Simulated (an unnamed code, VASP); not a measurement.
**ZrS2 (1T-ZrS2 monolayer): VASP beside the unnamed code**

One calculation is typed for both programs; each brings its own data sets. How far apart do they land? The structure shown is the end of the unnamed-code relaxation below.

Main program and level: unnamed code; plane waves, with VASP 6.6.1 beside it; r2SCAN with D4.

## 1. The starting structure

The cell holds 3 atoms: 2 S and 1 Zr. Its edges and angles: a = 3.686 Å, b = 3.686 Å, c = 37.351 Å, α = 90.0°, β = 90.0°, γ = 120.0°. Vacuum lies along c.

## 2. The unnamed code: relaxation, r2SCAN with D4

The unnamed code runs on its PAW soft_1 files.

This run makes the geometry at which the two programs are then compared.

The input, input.yaml:

```yaml
crystal:
  lattice:
    - [3.68, 0.0, 0.0]
    - [-1.84, 3.1869734859, 0.0]
    - [0.0, 0.0, 37.3508041319]
  atoms:
    - { symbol: S, position: [0.6666666667, 0.3333333333, 0.4578214686] }
    - { symbol: Zr, position: [0.0, 0.0, 0.5] }
    - { symbol: S, position: [0.3333333333, 0.6666666667, 0.5421785314] }
  periodic: [true, true, false]
kpoints:
  mp_grid: { grid: [12, 12, 1] }
hamiltonian:
  xc: r2scan
  dispersion: d4
  pseudopotentials: { kind: paw, paw: { folder: soft_1 } }
scf:
  occupations: { method: fermi_dirac, width: 0.05 }
  convergence: { dr2_threshold: 1.0e-09 }
relax:
  f_tol: 0.004
  max_steps: 90
  cell: {}
output:
  write_potential: true
  write_density: true
  volumetric_format: npy
```

On the command line:

```bash
dft run input.yaml --threads 4 --pin off --max-ram 6144MiB --backend cpu --events-out ev --progress --plain --runs-dir out
```

Numbers of over 12 decimals in the logs are rounded to 6 here.

What it wrote:

```text
Warning: relax.cell: scf.convergence.dr2_threshold = 1e-9 eV is looser than the 1.73466907448e-10 eV advised for a relaxation that steers and ends on the stress (1e-10 eV for each atom of the cell: 3, times the square of relax.cell.stress_2d_tol = 0.05 N/m over 13.2 Å (the atoms' height at the walk's start and 5 Å past either face), 3.802e-2 GPa, over a crystal's default 0.05). What an SCF threshold leaves in a stress goes as its square root, and in the free energy as the threshold itself, and one threshold admits the most on a small cell: [figures from the program's tests cut] Set scf.convergence.dr2_threshold to 1.73466907448e-10 eV or tighter. [rest of the remark cut]
Engine: dft, aarch64-unknown-linux-gnu
Pseudopotentials: kind: paw
Pseudopotential: S, paw, valence charge 6, recommended cutoff 500 eV (meta_gga), soft_1/S.paw
Pseudopotential: Zr, paw, valence charge 12, recommended cutoff 500 eV (meta_gga), soft_1/Zr.paw
Functional definition: r2SCAN
  parameter k0 = 0.174
  parameter k1 = 0.065
  parameter a1 = 4.9479
  exchange = r2scan_x(k0 = k0, k1 = k1, a1 = a1)
  correlation = r2scan_c
Crystal: 3 atoms, lattice volume = 438.053 Å³
Basis set: ecut = 500 eV, 11201 PW (Γ), exchange–correlation on 108×108×1152 points (64 copies of the dense FFT grid, shifted against one another)
Bands: 16, of which v1, the nominal top of the filled ones, is band 12 counted from 1 (11 counted from 0)
Symmetry: 12 space group operations
Space group: P-3m1 (ITA 164), of the structure as read, at distance tolerance 7.6e-5 Å
k-points: 19 of 144
Non-local potential: S, projectors of the file, l = 0: 2, l = 1: 2, l = 2: 1
Non-local potential: Zr, projectors of the file, l = 0: 3, l = 1: 2, l = 2: 2, l = 3: 1
PAW form: soft (Blöchl's): semilocal exchange-correlation on the pseudo side does not see the compensation charge
PAW frozen core: S, regenerated for the run's functional (the file was generated under x = pbe(κ = 0.804, μ = 0.219515), c = pbe(β = 0.066725))
PAW frozen core: Zr, regenerated for the run's functional (the file was generated under x = pbe(κ = 0.804, μ = 0.219515), c = pbe(β = 0.066725))
PAW one-centre angular grid: S, 302 points (default); XC on 160 Gauss nodes
PAW one-centre angular grid: Zr, 590 points (default); XC on 160 Gauss nodes
Initial density: superposition of atomic densities (neutral atoms: chi_scale 0, normalization atom)
Initial wavefunctions: pseudopotential atomic-orbital guess
Functional: x = r2scan, c = r2scan; τ floored in thin density (d = 2e-4 eV/Å³)
SCF iter   1: F=—  HF=-6012.670120 eV  |F-HF|=—  |Δ(HF+E_count)|=         —  Δρ=2.11e-2  dr2=3.53e0  dr2_τ=1.27e-1  ethr=3.10e-3  ⟨swp⟩=17.4  Hψ=3270  notcnv=0
preconditioner: auto → Resta (q_TF=auto, 1.681 Å⁻¹)  ε∞=1.6  [insulator: Δε(μ)=2.026 eV  Ē_g=8.849 eV  σ=0.050 eV  W_gap=1.00  n_scr=18 (ndim 8)  ℏωp=7.1 eV  f_vac=0.800  D(μ)=0.00/eV (n_scr^D=0)  ε∞_Penn≈1.6  vacuum switching on, ρ_ref=5.7e-3 e/Å³]
SCF iter   2: F=—  HF=-6012.106699 eV  |F-HF|=—  |Δ(HF+E_count)|=   5.63e-1  Δρ=1.07e-2  dr2=1.14e0  dr2_τ=1.72e-1  ethr=3.10e-3  ⟨swp⟩=5.9  Hψ=1089  notcnv=0
SCF iter   3: F=—  HF=-6011.988776 eV  |F-HF|=—  |Δ(HF+E_count)|=   1.18e-1  Δρ=5.90e-3  dr2=1.90e-1  dr2_τ=4.81e-3  ethr=3.10e-3  ⟨swp⟩=4.0  Hψ=714  notcnv=0
SCF iter   4: F=—  HF=-6011.986681 eV  |F-HF|=—  |Δ(HF+E_count)|=   2.10e-3  Δρ=2.51e-3  dr2=2.05e-2  dr2_τ=8.41e-4  ethr=7.93e-4  ⟨swp⟩=2.6  Hψ=629  notcnv=0
SCF iter   5: F=—  HF=-6011.993924 eV  |F-HF|=—  |Δ(HF+E_count)|=   7.24e-3  Δρ=5.46e-4  dr2=8.53e-4  dr2_τ=1.34e-4  ethr=8.54e-5  ⟨swp⟩=3.3  Hψ=704  notcnv=0
SCF iter   6: F=—  HF=-6011.994352 eV  |F-HF|=—  |Δ(HF+E_count)|=   4.28e-4  Δρ=6.72e-5  dr2=1.83e-5  dr2_τ=1.61e-6  ethr=3.55e-6  ⟨swp⟩=3.2  Hψ=689  notcnv=0
SCF iter   7: F=—  HF=-6011.994371 eV  |F-HF|=—  |Δ(HF+E_count)|=   1.92e-5  Δρ=1.29e-5  dr2=6.32e-7  dr2_τ=8.06e-8  ethr=7.63e-8  ⟨swp⟩=3.6  Hψ=671  notcnv=0
SCF iter   8: F=—  HF=-6011.994453 eV  |F-HF|=—  |Δ(HF+E_count)|=   8.13e-5  Δρ=2.77e-6  dr2=7.45e-8  dr2_τ=8.11e-9  ethr=2.64e-9  ⟨swp⟩=3.3  Hψ=697  notcnv=0
SCF iter   9: F=-6011.994453 eV  HF=-6011.994453 eV  |F-HF|=2.31e-10  |Δ(HF+E_count)|=   6.97e-9  Δρ=4.10e-7  dr2=6.91e-10  dr2_τ=9.66e-11  ethr=4.17e-12  ⟨swp⟩=12.4  Hψ=3218  notcnv=0
SCF 1 converged in 9 iterations: F = -6011.994453 eV  dr2 = 6.91e-10
[...]
Crystal: 3 atoms, lattice volume = 439.380 Å³
iter 1 solved again at ethr=9.12e-7 eV; its pass at ethr=3.10e-3 eV (dr2=2.19e-4 eV) is discarded
[...]
preconditioner: auto → Resta (q_TF=auto, 1.681 Å⁻¹)  ε∞=1.7  [insulator: Δε(μ)=1.560 eV  Ē_g=8.236 eV  σ=0.050 eV  W_gap=1.00  n_scr=18 (ndim 8)  ℏωp=7.1 eV  f_vac=0.816  D(μ)=0.00/eV (n_scr^D=0)  ε∞_Penn≈1.7  vacuum switching on, ρ_ref=4.9e-3 e/Å³]
SCF iter   2: F=—  HF=-6012.202389 eV  |F-HF|=—  |Δ(HF+E_count)|=   9.17e-5  Δρ=7.73e-5  dr2=6.88e-5  dr2_τ=6.96e-6  ethr=9.12e-7  ⟨swp⟩=3.0  Hψ=561  notcnv=0
SCF iter   3: F=—  HF=-6012.202370 eV  |F-HF|=—  |Δ(HF+E_count)|=   1.88e-5  Δρ=2.18e-5  dr2=1.83e-6  dr2_τ=1.92e-7  ethr=2.86e-7  ⟨swp⟩=2.4  Hψ=452  notcnv=0
SCF iter   4: F=—  HF=-6012.202453 eV  |F-HF|=—  |Δ(HF+E_count)|=   8.25e-5  Δρ=8.15e-6  dr2=3.96e-7  dr2_τ=3.33e-8  ethr=7.62e-9  ⟨swp⟩=3.2  Hψ=646  notcnv=0
SCF iter   5: F=—  HF=-6012.202453 eV  |F-HF|=—  |Δ(HF+E_count)|=   1.75e-8  Δρ=2.04e-6  dr2=4.58e-8  dr2_τ=4.03e-9  ethr=1.65e-9  ⟨swp⟩=2.6  Hψ=562  notcnv=0
SCF iter   6: F=—  HF=-6012.202453 eV  |F-HF|=—  |Δ(HF+E_count)|=   6.52e-9  Δρ=3.24e-7  dr2=1.12e-9  dr2_τ=2.23e-11  ethr=1.91e-10  ⟨swp⟩=3.6  Hψ=589  notcnv=0
SCF iter   7: F=-6012.202453 eV  HF=-6012.202453 eV  |F-HF|=2.36e-11  |Δ(HF+E_count)|=  4.29e-10  Δρ=8.35e-8  dr2=2.26e-11  dr2_τ=5.74e-12  ethr=4.17e-12  ⟨swp⟩=12.4  Hψ=2457  notcnv=0
SCF 4 converged in 7 iterations: F = -6012.202453 eV  dr2 = 2.26e-11
relax step   4: F+E_penalty+E_count = -6012.20245282 eV  Δ(F+E_penalty+E_count) = -3.187e-4 eV  max|allowed force component| = 2.016e-3 eV/Å  Δτ_max = 0.0039 Å  P = -0.022 N/m  Ω = 439.380 Å³  energy of the carried Pulay correction = -5.168e-5 eV  fix = [c, alpha, beta]  reactions: c -0.000 N/m  (7 SCF iters, accepted)
Initial wavefunctions: pseudopotential atomic-orbital guess (no wavefunctions were taken with the density)
iter 1 solved again at ethr=3.56e-7 eV; its pass at ethr=3.10e-3 eV (dr2=8.54e-5 eV) is discarded
SCF iter   1: F=—  HF=-6012.202421 eV  |F-HF|=—  |Δ(HF+E_count)|=         —  Δρ=2.50e-6  dr2=7.01e-9  dr2_τ=2.12e-8  ethr=3.56e-7  ⟨swp⟩=6.3  Hψ=4686  notcnv=0
eigensolver tolerance schedule: the retry pair's looser diagonalisation over-reported the residual by 12191.77 of it (diagonalisation noise at an unbounded share of the residual, at the tolerance the schedule requests for it); recorded, not acted on — ethr = c·dr2/N_el stays at c = 1.0e-1
preconditioner: auto → Resta (q_TF=auto, 1.681 Å⁻¹)  ε∞=1.7  [insulator: Δε(μ)=1.565 eV  Ē_g=8.240 eV  σ=0.050 eV  W_gap=1.00  n_scr=18 (ndim 8)  ℏωp=7.1 eV  f_vac=0.816  D(μ)=0.00/eV (n_scr^D=0)  ε∞_Penn≈1.7  vacuum switching on, ρ_ref=4.9e-3 e/Å³]
SCF iter   2: F=—  HF=-6012.202504 eV  |F-HF|=—  |Δ(HF+E_count)|=   8.36e-5  Δρ=1.44e-6  dr2=8.86e-9  dr2_τ=2.02e-9  ethr=2.92e-11  ⟨swp⟩=6.1  Hψ=1146  notcnv=0
SCF iter   3: F=-6012.202506 eV  HF=-6012.202505 eV  |F-HF|=4.99e-7  |Δ(HF+E_count)|=   7.43e-7  Δρ=9.22e-7  dr2=6.98e-10  dr2_τ=5.66e-10  ethr=4.17e-12  ⟨swp⟩=16.8  Hψ=3268  notcnv=0
SCF 5 converged in 3 iterations: F = -6012.202506 eV  dr2 = 6.98e-10
relax step   5: F+E_penalty+E_count = -6012.20250555 eV  Δ(F+E_penalty+E_count) = -5.273e-5 eV  max|allowed force component| = 2.010e-3 eV/Å  Δτ_max = 0.0000 Å  P = -0.022 N/m  Ω = 439.380 Å³  fix = [c, alpha, beta]  reactions: c -0.000 N/m  stress off target by 2.22e-2 N/m on what of the cell is left free  SCF on the basis re-selected at this cell (its energy is not comparable with the rows above)  (3 SCF iters)
basis re-selected at this cell: Δ(F+E_penalty+E_count) = -5.273e-5 eV, ΔP = -0.000 N/m vs the last step (what re-selecting the basis moved, of the pressure what is left beyond the Pulay correction that the steps carried, after the strain that the cell walked since its last selection, with what the two solves' SCF thresholds leave and, on support functions, any second-order correction that the steps lacked; it is no m [...]
WARN: The output density's exchange-correlation potential varies sharply where the density is thin. Do not read a vacuum level from v_tot or v_xc, or from such a field of the output density. On a cell that repeats whose density bears no net charge and no dipole along the vacuum's axis use v_es (v_loc + v_h of the components); under efield.dipole_correction with no amplitude use v_es + v_field, which holds any externa [...]
SCF converged after 3 iterations
Free energy (F): -6012.202506 eV
Harris-Foulkes:  -6012.202505 eV  (|F-HF|=4.99e-7)
Internal energy: -6012.202506 eV  (E = F + TS)
E sigma→0 (E₀):  -6012.202506 eV
Entropy (-TS):   -0.000000 eV (-0.000 meV/atom)
Fermi energy:    -6.043239 eV
--- Per-component energies (eV) ---
  E_band       = -505.083004
  E_kinetic    = 525.520515
  E_local      = -36451.600609  (includes V_loc(G=0)·N_el)
  E_nonlocal   = 140.667889
  E_hartree    = 17878.050407
  E_xc         = -317.561369
  E_vxc        = -381.209958  (∫ρ·V_xc dr)
  E_paw        = -4214.821252  (= ΣΔE_a)
  E_vpaw       = -115.270630  (= ΣTr[D̂ρ^β])
  E_aug_tail   = -0.000009  (compensation charges beyond the density's cutoff)
  E_vtau       = 20.709654  (kinetic-family band-sum trace: ∫τ·v_τ [+ j·A + Jᵃ·Aᵃ] dr)
  E_ewald      = 16428.112544
  E_disp       = -0.186346  (pairwise vdW)
  E_core_change = -0.384275  (= ΣΔE_core)
  E_smearing   = -0.000000  (= −TS)
  E_closure    = -0.000000  (closes the sum)
  Σ components = -6012.202506   (vs F -6012.202506, Δ=0.00e0)
--- Forces (eV/Å), atoms counted from 1 ---
  atom   1  S      0.00000000    -0.00000000     0.00201039
  atom   2  Zr     0.00000000     0.00000000     0.00000000
  atom   3  S      0.00000000     0.00000000    -0.00201039
  max |Σ_I F_I| component: 4.34e-19 eV/Å
--- 2D stress c σ (N/m, compression-positive) ---
       -0.022211       0.000000       0.000000
       -0.000000      -0.022211       0.000000
        0.000000       0.000000      -0.000000
  P = ½ c Tr σ = -0.0222 N/m
--- Band table (eV; the first three rows and the last of 19) ---
  k-point 0: bands = [... 8 lower, -9.5394, -7.5695, -6.8025, -6.8025, -4.7740, -4.7740, -3.7096, -1.1479]
  k-point 1: bands = [... 8 lower, -9.4964, -7.4123, -7.2397, -6.9923, -4.7002, -4.5331, -3.6259, -1.4844]
  k-point 2: bands = [... 8 lower, -9.3894, -8.1560, -7.3530, -7.1589, -4.7255, -4.0405, -3.3961, -1.8689]
  k-point 18: bands = [... 8 lower, -9.8886, -8.5850, -8.5850, -8.3300, -4.0490, -3.2184, -3.2184, -1.1083]
  the weakly bound empty levels are not read free of the cell's end (no_gap_told)
--- Relaxed structure (4 steps of the walk, 4 accepted, 1 SCFs on fresh bases) ---
  F+E_penalty+E_count = -6012.20250555 eV   max|allowed force component| = 2.010e-3 eV/Å   (the final SCF, on the basis selected at the relaxed cell)
  cell:  # Å, volume = 439.3804 Å³
    - [3.685573, 0, 0]
    - [-1.842787, 3.191800, 0]
    - [0, 0, 37.3508041319]
  atoms:
    - { symbol: S, position: [0.666667, 0.333333, 0.461525] }
    - { symbol: Zr, position: [0, 0, 0.5] }
    - { symbol: S, position: [0.333333, 0.666667, 0.538475] }
```

The job ended after 29 s (4 threads of Arm Neoverse V2, shared host; peak memory 1.5 GiB).

In the SCF lines HF is the Harris–Foulkes energy and dr2 the Hartree energy of the density residual, in eV; the loop may stop once dr2 is under the threshold and the program's other checks hold. Hψ counts applications of the Hamiltonian.

(Part 1 of 2 ends here.)

[Lines on the potential files, build, host, timing and source positions are cut from VASP's logs without a mark.]

[Logs are printed without paths, hosts, clocks, repeated set-up lines and the standing remarks that a program may print on its own settings, such as how far it seeks lower states.]

[Hosts, paths, dates, database ids (printed as entryN), source tags and the programs' standing remarks are cut or masked in the printed files.]

[VASP runs that did not converge can be left out without a line of their own.]
